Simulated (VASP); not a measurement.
These are LDA (Ceperley-Alder, Perdew-Zunger), VASP's LDA PAW potentials (set 64) (plane waves; VASP 6.6.1) values and carry that method's errors.

A VASP calculation is set up with these files.

KPOINTS:
```
kpoints
0
G
5 5 3
0 0 0
```

**INCAR**
```
# general
SYSTEM   =  Na3Bi
PREC     =  Accurate
ENCUT    =  300   # plane-wave cut-off (eV)
LREAL    =  .FALSE.
LASPH    =  .TRUE.   # aspherical one-centre terms

# electronic loop
EDIFF    =  1E-6   # SCF stop (eV)
NELM     =  100   # most electronic steps
ALGO     =  Normal   # blocked Davidson
LMAXMIX  =  4   # l cut-off of mixed one-centre charges

# smearing
ISMEAR   =  -1
SIGMA    =  0.05   # width (eV)

# ions
ISIF     =  2   # forces and stress, cell fixed

# output
LWAVE    =  .FALSE.
LCHARG   =  .FALSE.
```

File POSCAR:
```
Na3Bi
1
    5.4200400000     0.0000000000     0.0000000000
   -2.7100200000     4.6938920000     0.0000000000
    0.0000000000     0.0000000000     9.6533600000
Na Bi
6 2
Direct
  0.3222280000   0.6612280000   0.9167800000
  0.6639360000   0.3232030000   0.0832850000
  0.6776100000   0.3424690000   0.4137580000
  0.3271500000   0.6511960000   0.5822790000
  0.0098580000   0.0050940000   0.2527820000
  0.0054370000   0.0218400000   0.7519040000
  0.6674940000   0.3394450000   0.7508130000
  0.3262870000   0.6555240000   0.2484000000
```

POTCAR, in this order: Na_pv Bi_d (LDA.64 set). Program: vasp_std.

Output

OUTCAR:
```
 ion  position               nearest neighbor table
   1  0.322  0.661  0.917-   8 3.20
   2  0.664  0.323  0.083-   7 3.21
   3  0.678  0.342  0.414-   7 3.25
   4  0.327  0.651  0.582-   8 3.22
   5  0.010  0.005  0.253-   8 3.05   8 3.13   8 3.21
   6  0.005  0.022  0.752-   7 3.08   7 3.11   7 3.20
   7  0.667  0.339  0.751-   6 3.08   6 3.11   6 3.20   2 3.21   3 3.25
   8  0.326  0.656  0.248-   5 3.05   5 3.13   1 3.20   5 3.21   4 3.22
  LATTYP: Found a hexagonal cell.
 ALAT       =     5.4200400000
 C/A-ratio  =     1.7810495863
 Subroutine PRICEL returns:
 Original cell was already a primitive cell.
 Subroutine GETGRP returns: Found  1 space group operations
The static configuration has the point symmetry C_1 .
The dynamic configuration has the point symmetry C_1 .
 Subroutine INISYM returns: Found  1 space group operations
 Subroutine IBZKPT returns following result:
 Found     38 irreducible k-points:

 Following reciprocal coordinates:
            Coordinates               Weight
  0.000000  0.000000  0.000000      1.000000
  0.200000 -0.000000  0.000000      2.000000
  0.000000  0.200000  0.000000      2.000000
 -0.200000  0.200000  0.000000      2.000000
  0.400000  0.000000  0.000000      2.000000
  0.000000  0.400000  0.000000      2.000000
 -0.400000  0.400000  0.000000      2.000000
  0.200000  0.200000  0.000000      2.000000
 -0.200000  0.400000  0.000000      2.000000
 -0.400000  0.200000  0.000000      2.000000
  0.400000  0.200000  0.000000      2.000000
 -0.200000 -0.400000  0.000000      2.000000
  0.400000  0.400000  0.000000      2.000000
  0.000000  0.000000  0.333333      2.000000
  0.200000 -0.000000  0.333333      2.000000
  0.000000  0.200000  0.333333      2.000000
 -0.200000  0.200000  0.333333      2.000000
...
```

OSZICAR:
```
       N       E                     dE             d eps       ncg     rms          rms(c)
DAV:   1     0.625183885002E+03    0.62518E+03   -0.30942E+04  3796   0.131E+03
DAV:   2     0.329370796203E+02   -0.59225E+03   -0.58597E+03  3367   0.416E+02
DAV:   3    -0.204392760159E+02   -0.53376E+02   -0.52652E+02  3758   0.155E+02
DAV:   4    -0.221083114182E+02   -0.16690E+01   -0.16669E+01  3596   0.260E+01
DAV:   5    -0.221726178301E+02   -0.64306E-01   -0.64302E-01  4356   0.439E+00    0.340E+00
DAV:   6    -0.213072412565E+02    0.86538E+00   -0.12937E+00  3494   0.534E+00    0.161E+00
DAV:   7    -0.211233232389E+02    0.18392E+00   -0.64018E-01  3680   0.269E+00    0.621E-01
DAV:   8    -0.211165384259E+02    0.67848E-02   -0.64659E-02  3733   0.211E+00    0.207E-01
DAV:   9    -0.211155314858E+02    0.10069E-02   -0.12042E-02  3610   0.759E-01    0.925E-02
DAV:  10    -0.211154995413E+02    0.31945E-04   -0.10678E-03  4400   0.177E-01    0.192E-02
DAV:  11    -0.211155356367E+02   -0.36095E-04   -0.19324E-04  3633   0.886E-02    0.127E-02
DAV:  12    -0.211155238354E+02    0.11801E-04   -0.47955E-05  3457   0.524E-02    0.201E-03
DAV:  13    -0.211155239526E+02   -0.11721E-06   -0.22434E-06  2580   0.934E-03
   1 F= -.21115524E+02 E0= -.21113164E+02  d E =-.472032E-02
```

### OUTCAR
```
------------------------ aborting loop because EDIFF is reached ----------------------------------------
  FORCE on cell =-STRESS in cart. coord.  units (eV):
  Direction    XX          YY          ZZ          XY          YZ          ZX
  --------------------------------------------------------------------------------------
  Total       -2.1787743     -1.8215436     -1.9758410     -0.0601075      0.0504894     -0.0191769
  in kB      -14.2137524    -11.8832731    -12.8898684     -0.3921254      0.3293795     -0.1251053
  external PRESSURE =     -12.9956313 kB  Pullay stress =       0.0000000 kB
  volume of cell :      245.59
      direct lattice vectors                 reciprocal lattice vectors
     5.420040000  0.000000000  0.000000000     0.184500483  0.106521411  0.000000000
    -2.710020000  4.693892000  0.000000000     0.000000000  0.213042822  0.000000000
     0.000000000  0.000000000  9.653360000     0.000000000  0.000000000  0.103590874
  FREE ENERGIE OF THE ION-ELECTRON SYSTEM (eV)
  ---------------------------------------------------
  free  energy   TOTEN  =       -21.1155239526 eV

  energy  without entropy=      -21.1108036352  energy(sigma->0) =      -21.11316379
```
(Selected blocks of OUTCAR.)

At this cut-off the stress carries a Pulay error, which pulls relaxed volumes low.

The structure comes from a computed database's Na3Bi entry (P6_3/mmc); how it stands against other phases isn't given here. The cell was not relaxed at this level, atoms are displaced from their ideal sites.
